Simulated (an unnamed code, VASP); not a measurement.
# Cross-check of SbPt14 (Pt(110)-(1x3)-Sb surface alloy) between VASP and the unnamed code, part 2 of 2

Wanted: the spread between two codes on one cell, functional and k mesh. The cell is taken from a series of runs on this material, whose earlier steps may have relaxed, scaled, displaced or heated it; both programs get it as it stands.

VASP 6.6.1 and the unnamed code.

So far: The structure; the unnamed code: single point, LDA.

## Step 3: VASP: single point, LDA

Level of this step: LDA; plane waves and PAW (Pt, Sb) (VASP).

The same cell, functional (in two slightly different forms), mesh and smearing now go to VASP, with its own data sets.

Lines of VASP's logs that name or quote its potential files are left out.

Contents of INCAR:

```
SYSTEM = SbPt14
PREC = Accurate
ENCUT = 400
EDIFF = 1E-06
NELM = 120
ISMEAR = -1
SIGMA = 0.05
LREAL = .FALSE.
ALGO = Normal
GGA = PW92
NBANDS = 89
LASPH = .TRUE.
LORBIT = 11
LWAVE = .FALSE.
LCHARG = .FALSE.
ISIF = 2
LDIPOL = .TRUE.
IDIPOL = 3
DIPOL = 0.5 0.5 0.494
LVHAR = .TRUE.
GGA_COMPAT = .FALSE.
NELMDL = -8
KPAR = 4
```

Contents of POSCAR:

```
SbPt14
1.0
   11.7600000000      0.0000000000      0.0000000000
    0.0000000000      2.7718585823      0.0000000000
    0.0000000000      0.0000000000     22.8917171645
Pt Sb
14 1
Direct
    0.0000000017      0.0000000000      0.3713133418
    0.3333333317      0.0000000000      0.3713133418
    0.6666666667      0.0000000000      0.3713133418
    0.1666666667      0.5000000000      0.4318561696
    0.5000000017      0.5000000000      0.4318561696
    0.8333333317      0.5000000000      0.4318561696
    0.9982642980      0.0000000000      0.4919512235
    0.3350690354      0.0000000000      0.4919512235
    0.6666666667      0.0000000000      0.4941661920
    0.1666666667      0.5000000000      0.5575542028
    0.5097161674      0.5000000000      0.5617050003
    0.8236171660      0.5000000000      0.5617050003
    0.9975203614      0.0000000000      0.6088838456
    0.3358129720      0.0000000000      0.6088838456
    0.6666666667      0.0000000000      0.6263945343
```

Contents of KPOINTS:

```
Automatic mesh
0
Gamma
6 22 1
0 0 0
```

The projector-augmented-wave data sets are Pt and Sb (LDA family, release 64).

Command:

```bash
$ mpirun -np 4 vasp_std
```

Numbers of over 12 decimals in the logs are rounded to 6 here.

What it wrote:

```text
[banner, memory and clock lines left out]
running    4 mpi-ranks, on    1 nodes
 distrk:  each k-point on    1 cores,    4 groups
 distr:  one band on    1 cores,    1 groups

 POSCAR found type information on POSCAR PtSb
 POSCAR found :  2 types and      15 ions
|                                                                             |
|               ----> ADVICE to this user running VASP <----                  |
|                                                                             |
|     You enforced a specific xc type in the INCAR file but a different       |
|     [... a line on the potential file left out ...]
|     I HOPE YOU KNOW WHAT YOU ARE DOING!                                     |
|                                                                             |

 LDA part: xc-table for (Slater(with rela. corr.)+PW92), standard interpolation
 POSCAR, INCAR and KPOINTS ok, starting setup
 FFT: planning ... GRIDC
 FFT: planning ... GRID_SOFT
 FFT: planning ... GRID
 WAVECAR not read
 entering main loop
       N       E                     dE             d eps       ncg     rms          rms(c)
DAV:   1     0.920400207897E+03    0.92040E+03   -0.52319E+04  8624   0.109E+03
DAV:   2    -0.262019639063E+02   -0.94660E+03   -0.87937E+03 10790   0.247E+02
DAV:   3    -0.103563179999E+03   -0.77361E+02   -0.70488E+02 10357   0.681E+01
DAV:   4    -0.107074094387E+03   -0.35109E+01   -0.32567E+01 11335   0.130E+01
DAV:   5    -0.107179600271E+03   -0.10551E+00   -0.10398E+00 10872   0.224E+00
DAV:   6    -0.107182717794E+03   -0.31175E-02   -0.31149E-02 11392   0.402E-01
DAV:   7    -0.107182816884E+03   -0.99089E-04   -0.99064E-04 11208   0.695E-02
DAV:   8    -0.107182820500E+03   -0.36161E-05   -0.36156E-05 10671   0.124E-02    0.392E+01
DAV:   9    -0.105013499554E+03    0.21693E+01   -0.20321E+01  9692   0.211E+01    0.309E+01
DAV:  10    -0.144529381847E+03   -0.39516E+02   -0.10692E+02 11693   0.655E+01    0.480E+01
DAV:  11    -0.120473999944E+03    0.24055E+02   -0.10373E+02 11369   0.457E+01    0.345E+01
DAV:  12    -0.108401850497E+03    0.12072E+02   -0.33411E+01  9771   0.303E+01    0.201E+01
DAV:  13    -0.105710741641E+03    0.26911E+01   -0.26135E+01  9545   0.247E+01    0.169E+01
DAV:  14    -0.101618354619E+03    0.40924E+01   -0.83469E+00  9523   0.168E+01    0.684E+00
[...]
DAV:  33    -0.101276099915E+03   -0.17536E-04   -0.14071E-06  5849   0.446E-03    0.704E-03
DAV:  34    -0.101276117142E+03   -0.17227E-04   -0.18394E-06  5804   0.446E-03    0.370E-03
DAV:  35    -0.101276124718E+03   -0.75753E-05   -0.85559E-07  5693   0.389E-03    0.262E-03
DAV:  36    -0.101276129974E+03   -0.52566E-05   -0.52491E-07  5362   0.268E-03    0.454E-03
DAV:  37    -0.101276132537E+03   -0.25630E-05   -0.28096E-07  5128   0.227E-03    0.266E-03
DAV:  38    -0.101276135990E+03   -0.34531E-05   -0.24715E-07  5249   0.149E-03    0.138E-03
DAV:  39    -0.101276137663E+03   -0.16731E-05   -0.13237E-07  5031   0.138E-03    0.947E-04
DAV:  40    -0.101276138399E+03   -0.73560E-06   -0.45321E-08  4942   0.664E-04
   1 F= -.10127614E+03 E0= -.10116263E+03  d E =-.227008E+00
```

Hardware: 4 MPI ranks of AMD EPYC 7R43 (Zen 3), shared host.

From OUTCAR (step 3):

```text
ion  position               nearest neighbor table
   1  0.000  0.000  0.371-   7 2.76   4 2.77   4 2.77   6 2.77   6 2.77
   2  0.333  0.000  0.371-   8 2.76   4 2.77   4 2.77   5 2.77   5 2.77
   3  0.667  0.000  0.371-   6 2.77   6 2.77   5 2.77   5 2.77   9 2.81
   4  0.167  0.500  0.432-   2 2.77   2 2.77   1 2.77   1 2.77   8 2.78   8 2.78   7 2.78   7 2.78
                            10 2.88
   5  0.500  0.500  0.432-   8 2.75   8 2.75   3 2.77   3 2.77   2 2.77   2 2.77   9 2.79   9 2.79
                            11 2.97
   6  0.833  0.500  0.432-   7 2.75   7 2.75   3 2.77   3 2.77   1 2.77   1 2.77   9 2.79   9 2.79
                            12 2.97
   7  0.998  0.000  0.492-  13 2.68   6 2.75   6 2.75   1 2.76   4 2.78   4 2.78  10 2.85  10 2.85
                            12 2.95  12 2.95
   8  0.335  0.000  0.492-  14 2.68   5 2.75   5 2.75   2 2.76   4 2.78   4 2.78  10 2.85  10 2.85
                            11 2.95  11 2.95
   9  0.667  0.000  0.494-  12 2.78  12 2.78  11 2.78  11 2.78   6 2.79   6 2.79   5 2.79   5 2.79
                             3 2.81  15 3.03
  10  0.167  0.500  0.558-  14 2.69  14 2.69  13 2.69  13 2.69   8 2.85   8 2.85   7 2.85   7 2.85
                             4 2.88
  11  0.510  0.500  0.562-  14 2.70  14 2.70  15 2.74  15 2.74   9 2.78   9 2.78   8 2.95   8 2.95
                             5 2.97
  12  0.824  0.500  0.562-  13 2.70  13 2.70  15 2.74  15 2.74   9 2.78   9 2.78   7 2.95   7 2.95
                             6 2.97
  13  0.998  0.000  0.609-   7 2.68  10 2.69  10 2.69  12 2.70  12 2.70
  14  0.336  0.000  0.609-   8 2.68  10 2.69  10 2.69  11 2.70  11 2.70
  15  0.667  0.000  0.626-  12 2.74  12 2.74  11 2.74  11 2.74   9 3.03

  LATTYP: Found a simple orthorhombic cell.
 ALAT       =     2.7718585823
 B/A-ratio  =     4.2426406870
 C/A-ratio  =     8.2586165509

 Subroutine GETGRP returns: Found  4 space group operations
 (whereof  2 operations were pure point group operations)

The static configuration has the point symmetry C_1h.
 The point group associated with its full space group is C_2v.

 Found     48 irreducible k-points:

   k-points           NKPTS =     48   k-points in BZ     NKDIM =     48   number of bands    NBANDS=     89

   dimension x,y,z NGX =    80 NGY =   18 NGZ =  150
   dimension x,y,z NGXF=   160 NGYF=   36 NGZF=  300

   ENCUT  =  400.0 eV  29.40 Ry    5.42 a.u.  19.18  4.52 37.33*2*pi/ulx,y,z

   NELECT =     145.0000    total number of electrons

 k-points in reciprocal lattice and weights: Automatic mesh
   0.00000000  0.00000000  0.00000000       0.008
   0.16666667  0.00000000  0.00000000       0.015
   0.33333333  0.00000000  0.00000000       0.015
   0.50000000  0.00000000  0.00000000       0.008
   0.00000000  0.04545455  0.00000000       0.015
   0.16666667  0.04545455  0.00000000       0.030
   0.33333333  0.04545455  0.00000000       0.030
   0.50000000  0.04545455  0.00000000       0.015
   0.00000000  0.09090909  0.00000000       0.015
[...]
0.33333333  0.50000000  0.00000000       0.015
   0.50000000  0.50000000  0.00000000       0.008

 dipolmoment           0.000000      0.000000     -0.110543 electrons x Angstroem

 average (electrostatic) potential at core
       1 -73.5958       2 -73.5958       3 -73.4791       4 -74.1569       5 -74.2514
       6 -74.2514       7 -74.3756       8 -74.3756       9 -74.3893      10 -74.2548
      11 -74.3317      12 -74.3317      13 -73.8071      14 -73.8071      15 -94.2245

 E-fermi :  -0.2469

 k-point     1 :       0.0000    0.0000    0.0000
  band No.  band energies     occupation
    ...
     73      -0.3172      1.60621
     74      -0.3037      1.51382
     75      -0.2723      1.24809
     76      -0.2527      1.05722
     77      -0.2095      0.64239
     78      -0.1395      0.20902
     79      -0.1297      0.17494
     80      -0.1080      0.11696
     81       0.0314      0.00762
     82       0.2023      0.00025
    ...

 k-point     2 :       0.1667    0.0000    0.0000
  band No.  band energies     occupation
    ...
     72      -0.4188      1.93771
     73      -0.3470      1.76194
     74      -0.2931      1.43132
     75      -0.2551      1.08178
     76      -0.2263      0.79680
     77      -0.1563      0.28051
     78      -0.1204      0.14750
     79      -0.0492      0.03761
     80      -0.0009      0.01449
     81       0.0273      0.00827
    ...

 k-point     3 :       0.3333    0.0000    0.0000
  band No.  band energies     occupation
    ...
     72      -0.4567      1.97032
     73      -0.3905      1.89288
     74      -0.2841      1.35568
     75      -0.2552      1.08275
     76      -0.2245      0.77987
     77      -0.1477      0.24174
     78      -0.0754      0.06274
     79      -0.0245      0.02312
     80       0.0441      0.00591
     81       0.1253      0.00117
    ...

  Total      -20.3513079    -23.7447143    -14.6936639      0.0000000      0.0000000      0.0000000
  in kB      -43.6964490    -50.9824578    -31.5488783      0.0000000      0.0000000      0.0000000
  external PRESSURE =     -42.0759284 kB  Pullay stress =       0.0000000 kB

  energy-cutoff  :      400.00
  volume of cell :      746.20
      direct lattice vectors                 reciprocal lattice vectors
    11.760000000  0.000000000  0.000000000     0.085034014  0.000000000  0.000000000
     0.000000000  2.771858582  0.000000000     0.000000000  0.360768766  0.000000000
     0.000000000  0.000000000 22.891717165     0.000000000  0.000000000  0.043683923

 POSITION                                       TOTAL-FORCE (eV/Angst)
 -----------------------------------------------------------------------------------
      0.00000      0.00000      8.50000         0.035110      0.000000      1.541544
      3.92000      0.00000      8.50000        -0.035110      0.000000      1.541544
      7.84000      0.00000      8.50000         0.000000      0.000000      1.237316
      1.96000      1.38593      9.88593         0.000000      0.000000     -0.963544
      5.88000      1.38593      9.88593         0.323284      0.000000     -0.614871
      9.80000      1.38593      9.88593        -0.323284      0.000000     -0.614871
     11.73959      0.00000     11.26161         0.035254      0.000000     -0.024876
      3.94041      0.00000     11.26161        -0.035254      0.000000     -0.024876
      7.84000      0.00000     11.31231         0.000000      0.000000     -0.048124
      1.96000      1.38593     12.76337         0.000000      0.000000     -0.033538
      5.99426      1.38593     12.85839        -0.048431      0.000000      0.004307
      9.68574      1.38593     12.85839         0.048431      0.000000      0.004307
     11.73084      0.00000     13.93840        -0.027595      0.000000     -0.754500
      3.94916      0.00000     13.93840         0.027595      0.000000     -0.754500
      7.84000      0.00000     14.33925         0.000000      0.000000     -0.495319
 -----------------------------------------------------------------------------------
    total drift:                                0.000078     -0.000000      0.000087

  FREE ENERGIE OF THE ION-ELECTRON SYSTEM (eV)
  ---------------------------------------------------
  free  energy   TOTEN  =      -101.2761383989 eV

  energy  without entropy=     -101.0491304832  energy(sigma->0) =     -101.16263444

 vacuum level on the upper side and lower side of the slab         4.770         5.383

 total charge
# of ion       s       p       d       tot
------------------------------------------
    1        0.609   0.355   8.061   9.026
    2        0.609   0.355   8.061   9.026
    3        0.606   0.349   8.069   9.023
    4        0.620   0.548   8.020   9.188
    5        0.629   0.552   8.000   9.181
    6        0.629   0.552   8.000   9.181
    7        0.629   0.570   8.027   9.226
    8        0.629   0.570   8.027   9.226
    9        0.630   0.583   8.044   9.257
   10        0.643   0.562   8.021   9.225
   11        0.645   0.565   8.102   9.312
   12        0.645   0.565   8.102   9.312
   13        0.644   0.422   8.075   9.141
   14        0.644   0.422   8.075   9.141
   15        1.212   1.140   0.087   2.439
--------------------------------------------------
tot         10.023   8.109 112.770 130.902

[... 3 further parts left out ...]
```

This run has no spin polarisation. Its electron count is odd, so without a moment it is a metal by construction.

## Step 4: Comparison

Known differences besides the potentials themselves: the data sets hold 267 valence electrons in the unnamed code (on its default PAW (the set named soft_2) files) and 145 in VASP; the cutoff is 420 eV in the unnamed code and 400 eV in VASP; VASP's log shows a relativistic correction to its local exchange, the unnamed code's none. Total energies have different zeros and are not compared.

Both answers:

```csv
quantity,unnamed code,VASP,difference
"work function, lower of the two faces (eV)",5.02,5.02,+0.01
"work function, higher of the two faces (eV)",5.65,5.63,+0.02
```

Where the cell holds vacuum, a pressure given here is an average over it and none of the material.

## Step 5: Results

* difference in work function, higher of the two faces (single point, LDA): 0.018 eV

The difference in work function, higher of the two faces is 0.018 eV (single point, LDA). The data sets hold unlike numbers of valence electrons (267 in the unnamed code and 145 in VASP), so part of the differences may come from the potentials. How closely two codes agree says nothing of how well the functional describes the real material.

[Lines on the potential files, build, host, timing and source positions are cut from VASP's logs without a mark.]

[Logs are printed without paths, hosts, clocks, repeated set-up lines and the standing remarks that a program may print on its own settings, such as how far it seeks lower states.]

[Hosts, paths, dates, database ids (printed as entryN), source tags and the programs' standing remarks are cut or masked in the printed files.]

[VASP runs that did not converge can be left out without a line of their own.]
